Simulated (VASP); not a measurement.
These are PBE GGA, VASP's PBE PAW potentials (set 64) (plane waves; VASP) values and carry that method's errors.

A VASP calculation is set up with these files.

**INCAR**
```
PREC = Accurate
LWAVE = .FALSE.
ISMEAR = 0
EDIFF = 1E-6   # SCF stop (eV)
SYSTEM = (AlAs)8(GaAs)8
LCHARG = .FALSE.
IBRION = 2   # conjugate gradients
LMAXMIX = 4
LASPH = .TRUE.
LREAL = Auto
ENCUT = 400
ALGO = Normal   # blocked Davidson
NELM = 100   # most electronic steps
NSW = 60
SIGMA = 0.05   # width (eV)
EDIFFG = -0.02
ISIF = 3   # ions, shape and volume
GGA = PE   # PBE
```

File KPOINTS:
```
Automatic mesh
0
Gamma
5 5 1
0 0 0
```

POSCAR:
```
(AlAs)8(GaAs)8
1.0
  4.0737363738   0.0000000000   0.0000000000
  0.0000000000   4.0737363738   0.0000000000
  0.0000000000   0.0000000000  45.6641725245
Al As Ga
8 16 8
Direct
  0.0000000000   0.0000000000   0.9999700249
  0.5000000000   0.5000000000   0.0624914563
  0.0000000000   0.0000000000   0.1249973982
  0.5000000000   0.5000000000   0.1874990635
  0.0000000000   0.0000000000   0.2500009365
  0.5000000000   0.5000000000   0.3125026018
  0.0000000000   0.0000000000   0.3750085437
  0.5000000000   0.5000000000   0.4375299751
  0.5000000000   0.0000000000   0.0312450377
  0.0000000000   0.5000000000   0.0937527284
  0.5000000000   0.0000000000   0.1562508389
  0.0000000000   0.5000000000   0.2187500000
  0.5000000000   0.0000000000   0.2812491611
  0.0000000000   0.5000000000   0.3437472716
  0.5000000000   0.0000000000   0.4062549623
  0.0000000000   0.5000000000   0.4686066066
  0.5000000000   0.0000000000   0.5312552777
  0.0000000000   0.5000000000   0.5937453408
  0.5000000000   0.0000000000   0.6562478686
  0.0000000000   0.5000000000   0.7187500000
  0.5000000000   0.0000000000   0.7812521314
  0.0000000000   0.5000000000   0.8437546592
  0.5000000000   0.0000000000   0.9062447223
  0.0000000000   0.5000000000   0.9688933934
  0.0000000000   0.0000000000   0.5000375261
  0.5000000000   0.5000000000   0.5625053284
  0.0000000000   0.0000000000   0.6250042452
  0.5000000000   0.5000000000   0.6875017191
  0.0000000000   0.0000000000   0.7499982809
  0.5000000000   0.5000000000   0.8124957548
  0.0000000000   0.0000000000   0.8749946716
  0.5000000000   0.5000000000   0.9374624739
```

POTCAR, in this order: Al As Ga_d (PBE.64 set). Program: vasp_std.

The run wrote:

OSZICAR:
```
       N       E                     dE             d eps       ncg     rms          rms(c)
DAV:   1     0.172981152895E+04    0.17298E+04   -0.69502E+04  1496   0.158E+03
DAV:   2     0.184915312408E+03   -0.15449E+04   -0.14984E+04  1744   0.422E+02
DAV:   3    -0.112590562285E+03   -0.29751E+03   -0.27748E+03  1808   0.160E+02
DAV:   4    -0.142744266337E+03   -0.30154E+02   -0.29693E+02  1960   0.486E+01
DAV:   5    -0.143950679453E+03   -0.12064E+01   -0.11932E+01  2112   0.108E+01    0.120E+01
DAV:   6    -0.141382055508E+03    0.25686E+01   -0.49285E+00  2040   0.108E+01    0.679E+00
DAV:   7    -0.141069188399E+03    0.31287E+00   -0.39962E+00  1744   0.466E+00    0.203E+00
DAV:   8    -0.141055992819E+03    0.13196E-01   -0.43286E-01  1824   0.361E+00    0.578E-01
DAV:   9    -0.141063372733E+03   -0.73799E-02   -0.58367E-02  1928   0.152E+00    0.227E-01
DAV:  10    -0.141065132322E+03   -0.17596E-02   -0.11110E-02  1980   0.658E-01    0.122E-01
DAV:  11    -0.141066429449E+03   -0.12971E-02   -0.28602E-03  1600   0.405E-01    0.484E-02
DAV:  12    -0.141066738335E+03   -0.30889E-03   -0.85719E-04  1776   0.259E-01    0.189E-02
DAV:  13    -0.141066786141E+03   -0.47806E-04   -0.34575E-04  1960   0.108E-01    0.118E-02
DAV:  14    -0.141066797316E+03   -0.11175E-04   -0.59590E-05  1904   0.641E-02    0.420E-03
DAV:  15    -0.141066802257E+03   -0.49405E-05   -0.27944E-05  1872   0.231E-02    0.279E-03
DAV:  16    -0.141066802871E+03   -0.61455E-06   -0.15412E-06  1104   0.133E-02
   1 F= -.14106680E+03 E0= -.14106680E+03  d E =-.141067E+03
       N       E                     dE             d eps       ncg     rms          rms(c)
DAV:   1    -0.141079939950E+03   -0.13138E-01   -0.20769E-01  2096   0.276E+00    0.653E-01
DAV:   2    -0.141070687201E+03    0.92527E-02   -0.29928E-02  2016   0.127E+00    0.309E-01
DAV:   3    -0.141067994176E+03    0.26930E-02   -0.57269E-03  2104   0.422E-01    0.571E-02
DAV:   4    -0.141067844064E+03    0.15011E-03   -0.10769E-03  1692   0.210E-01    0.310E-02
DAV:   5    -0.141067840243E+03    0.38211E-05   -0.13560E-04  2128   0.804E-02    0.225E-02
DAV:   6    -0.141067837661E+03    0.25825E-05   -0.26321E-05  2104   0.605E-02    0.108E-02
DAV:   7    -0.141067837424E+03    0.23659E-06   -0.10291E-05  1528   0.365E-02    0.252E-03
DAV:   8    -0.141067838151E+03   -0.72726E-06   -0.54264E-06  1296   0.131E-02
   2 F= -.14106784E+03 E0= -.14106784E+03  d E =-.103528E-02
```

**OUTCAR**
```
------------------------ aborting loop because EDIFF is reached ----------------------------------------
  FORCE on cell =-STRESS in cart. coord.  units (eV):
  Direction    XX          YY          ZZ          XY          YZ          ZX
  --------------------------------------------------------------------------------------
  Total        0.1516558      0.1516558      0.4049387      0.0000000      0.0000000      0.0000000
  in kB        0.3216468      0.3216468      0.8588344      0.0000000      0.0000000      0.0000000
  external PRESSURE =       0.5007093 kB  Pullay stress =       0.0000000 kB
  volume of cell :      755.42
      direct lattice vectors                 reciprocal lattice vectors
     4.068404097  0.000000000  0.000000000     0.245796626  0.000000000  0.000000000
     0.000000000  4.068404097  0.000000000     0.000000000  0.245796626  0.000000000
     0.000000000  0.000000000 45.639646507     0.000000000  0.000000000  0.021910774
 POSITION                                       TOTAL-FORCE (eV/Angst)
 -----------------------------------------------------------------------------------
      0.00000      0.00000     45.63910         0.000000      0.000000      0.015564
      2.03420      2.03420      2.85202         0.000000      0.000000      0.002336
      0.00000      0.00000      5.70489         0.000000      0.000000     -0.003429
      2.03420      2.03420      8.55744         0.000000      0.000000     -0.003061
      0.00000      0.00000     11.40990         0.000000      0.000000      0.003061
      2.03420      2.03420     14.26245         0.000000      0.000000      0.003429
      0.00000      0.00000     17.11533         0.000000      0.000000     -0.002336
      2.03420      2.03420     19.96790         0.000000      0.000000     -0.015564
      2.03420      0.00000      1.42641         0.000000      0.000000      0.003794
      0.00000      2.03420      4.27876         0.000000      0.000000     -0.000734
      2.03420      0.00000      7.13065         0.000000      0.000000     -0.000602
      0.00000      2.03420      9.98367         0.000000      0.000000      0.000000
      2.03420      0.00000     12.83670         0.000000      0.000000      0.000602
      0.00000      2.03420     15.68858         0.000000      0.000000      0.000734
      2.03420      0.00000     18.54093         0.000000      0.000000     -0.003794
      0.00000      2.03420     21.38607         0.000000      0.000000     -0.016465
      2.03420      0.00000     24.24705         0.000000      0.000000      0.000362
      0.00000      2.03420     27.09840         0.000000      0.000000      0.000405
      2.03420      0.00000     29.95042         0.000000      0.000000     -0.000593
      0.00000      2.03420     32.80350         0.000000      0.000000      0.000000
      2.03420      0.00000     35.65658         0.000000      0.000000      0.000593
      0.00000      2.03420     38.50860         0.000000      0.000000     -0.000405
      2.03420      0.00000     41.35995         0.000000      0.000000     -0.000362
      0.00000      2.03420     44.22092         0.000000      0.000000      0.016465
      0.00000      0.00000     22.82062         0.000000      0.000000     -0.009800
      2.03420      2.03420     25.67248         0.000000      0.000000      0.002944
      0.00000      0.00000     28.52496         0.000000      0.000000     -0.002343
      2.03420      2.03420     31.37735         0.000000      0.000000     -0.002529
      0.00000      0.00000     34.22964         0.000000      0.000000      0.002529
      2.03420      2.03420     37.08203         0.000000      0.000000      0.002343
      0.00000      0.00000     39.93451         0.000000      0.000000     -0.002944
      2.03420      2.03420     42.78638         0.000000      0.000000      0.009800
 -----------------------------------------------------------------------------------
    total drift:                                0.000000      0.000000      0.000121
  FREE ENERGIE OF THE ION-ELECTRON SYSTEM (eV)
  ---------------------------------------------------
  free  energy   TOTEN  =      -141.0678381514 eV

  energy  without entropy=     -141.0678381514  energy(sigma->0) =     -141.06783815

 reached required accuracy - stopping structural energy minimisation
```
(Selected blocks of OUTCAR.)

### CONTCAR
```
(AlAs)8(GaAs)8
   1.00000000000000
     4.0684040974979592    0.0000000000000000    0.0000000000000000
     0.0000000000000000    4.0684040974979592    0.0000000000000000
     0.0000000000000000    0.0000000000000000   45.6396465074716247
  Al              As              Ga
     8    16     8
Direct
     0.0000000000000000    0.0000000000000000    0.9999879249396102
     0.5000000000000000    0.5000000000000000    0.0624899657858644
     0.0000000000000000    0.0000000000000000    0.1249986426541130
     0.5000000000000000    0.5000000000000000    0.1875002025307344
     0.0000000000000000    0.0000000000000000    0.2499997974692656
     0.5000000000000000    0.5000000000000000    0.3125013573458870
     0.0000000000000000    0.0000000000000000    0.3750100342141356
     0.5000000000000000    0.5000000000000000    0.4375120750603897
     0.5000000000000000    0.0000000000000000    0.0312538081368909
     0.0000000000000000    0.5000000000000000    0.0937509821396810
     0.5000000000000000    0.0000000000000000    0.1562379694362047
     0.0000000000000000    0.5000000000000000    0.2187500000000000
     0.5000000000000000    0.0000000000000000    0.2812620305637953
     0.0000000000000000    0.5000000000000000    0.3437490178603190
     0.5000000000000000    0.0000000000000000    0.4062461918631092
     0.0000000000000000    0.5000000000000000    0.4685854445067105
     0.5000000000000000    0.0000000000000000    0.5312715456744871
     0.0000000000000000    0.5000000000000000    0.5937468469224431
     0.5000000000000000    0.0000000000000000    0.6562368060598143
     0.0000000000000000    0.5000000000000000    0.7187500000000000
     0.5000000000000000    0.0000000000000000    0.7812631939401857
     0.0000000000000000    0.5000000000000000    0.8437531530775569
     0.5000000000000000    0.0000000000000000    0.9062284543255129
     0.0000000000000000    0.5000000000000000    0.9689145554932895
     0.0000000000000000    0.0000000000000000    0.5000173882960406
     0.5000000000000000    0.5000000000000000    0.5625038985422867
     0.0000000000000000    0.0000000000000000    0.6250039547294076
     0.5000000000000000    0.5000000000000000    0.6875020910905688
     0.0000000000000000    0.0000000000000000    0.7499979089094312
     0.5000000000000000    0.5000000000000000    0.8124960452705924
     0.0000000000000000    0.0000000000000000    0.8749961014577133
     0.5000000000000000    0.5000000000000000    0.9374826117039594
```

The cell is a stack of two materials, AlAs and GaAs, on one in-plane lattice. Their lattice constants nearly match, so the relaxed layers should be almost cubic. Here they come out slightly stretched in the plane and short along the stack, most likely because the 5 × 5 × 1 mesh is too coarse for the stress. The cell's shape shouldn't be read as real strain.
